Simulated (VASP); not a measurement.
All values below come from RPBE GGA, VASP's PBE PAW potentials (set 64) (plane waves; VASP).

The input files of a VASP run:

File POSCAR:
```
TiS2
1
    1.7298718140    -2.9962262589     0.0000000000
    1.7298718140     2.9962262589    -0.0000000000
   -0.0000000000     0.0000000000     7.1004212823
Ti S
1 2
Direct
  1.0000000000   0.0000000000   0.0000000000
  0.3333330000   0.6666670000   0.1997947416
  0.6666670000   0.3333330000   0.8002052584
```

INCAR:
```
LASPH = .TRUE.   ! aspherical one-centre terms
ALGO = Normal   ! blocked Davidson
SYSTEM = TiS2
ENCUT = 520   ! plane-wave cut-off (eV)
EDIFFG = -0.02   ! ionic stop
LWAVE = .FALSE.
EDIFF = 1E-6
LMAXMIX = 4   ! l cut-off of mixed one-centre charges
IBRION = 2   ! conjugate gradients
NELM = 100
PREC = Accurate
ISMEAR = 0   ! Gaussian
NSW = 60   ! most ionic steps
ISIF = 3
LREAL = .FALSE.   ! projection in real space or not
SIGMA = 0.05   ! width (eV)
LCHARG = .FALSE.
GGA = RP
```

File KPOINTS:
```
Regular mesh
0
gamma
7 7 3
0 0 0
```

POTCAR, in this order: Ti_sv S (PBE.64 set). Program: vasp_std.

Energy and stress use the plane-wave basis of the starting cell. Without a dispersion term in the relaxation, distances and binding between the weakly bound layers, chains or molecules are unreliable, and so is what depends on them.

Task: What does the run give for the energy per atom (σ→0), volume per atom?

Result: 
```
Quantity                        Value
---------------------  --------------
energy per atom (σ→0)  -6.329 eV/atom
volume per atom         25.80 Å³/atom
```

**OSZICAR**
```
...
DAV:   4    -0.189866685367E+02    0.46508E-02   -0.28663E-02   768   0.109E+00    0.250E-01
DAV:   5    -0.189866832868E+02   -0.14750E-04   -0.45911E-03   872   0.447E-01    0.146E-01
DAV:   6    -0.189864953790E+02    0.18791E-03   -0.22619E-03   976   0.333E-01    0.765E-02
DAV:   7    -0.189864111705E+02    0.84208E-04   -0.70779E-04   928   0.163E-01    0.434E-02
DAV:   8    -0.189863926675E+02    0.18503E-04   -0.80044E-05   824   0.741E-02    0.202E-02
DAV:   9    -0.189863907138E+02    0.19537E-05   -0.20102E-05   792   0.247E-02    0.929E-03
DAV:  10    -0.189863906956E+02    0.18173E-07   -0.90300E-07   352   0.880E-03
  15 F= -.18986391E+02 E0= -.18986339E+02  d E =-.543126E-03
```

The compound is TiS2 in the 1T layered structure. This run relaxes it. Symmetry was kept, so distortions that lower it aren't found. The start is the result of an earlier pass, yet c still grew from 7.10 to 7.48 Å in this one. The energy hardly changes with the layer spacing here, so the volume is where the run met its stopping criterion, not a well-converged equilibrium value.
